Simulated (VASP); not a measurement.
**Si (space group R-3): computed properties**

Level of theory: r2SCAN meta-GGA, VASP's PBE PAW potentials (set 64) (plane waves; VASP 6.6.1).

```
Property                                                                               Result
----------------------------------  ---------------------------------------------------------
space group                                                                         R-3 (148)
cell                                a = b = 9.424 Å, c = 5.653 Å, α = β = 90.00°, γ = 120.00°
volume per atom                                                                 18.12 Å³/atom
band gap (over mesh and band path)                   none (metal, semimetal or under 0.01 eV)
density                                                                            2.57 g/cm³
```

```cif
data_Si24
_chemical_formula_sum 'Si24'
_space_group_name_H-M_alt 'R-3 :H'
_space_group_IT_number 148
_space_group_name_Hall '-R 3'
_cell_length_a 9.42440
_cell_length_b 9.42440
_cell_length_c 5.65312
_cell_angle_alpha 90.000
_cell_angle_beta 90.000
_cell_angle_gamma 120.000
loop_
_atom_site_label
_atom_site_type_symbol
_atom_site_symmetry_multiplicity
_atom_site_Wyckoff_symbol
_atom_site_fract_x
_atom_site_fract_y
_atom_site_fract_z
_atom_site_occupancy
Si1 Si 18 f 0.43508 0.06659 0.08284 1
Si2 Si 6 c 0.00000 0.00000 0.28697 1
```
(The calculation used a cell of 8 atoms; values per cell refer to that cell.)

The structure comes from a computed database's Si entry (R-3); how it stands against other phases isn't given here. It was relaxed first. Symmetry was kept, so distortions that lower it aren't found.
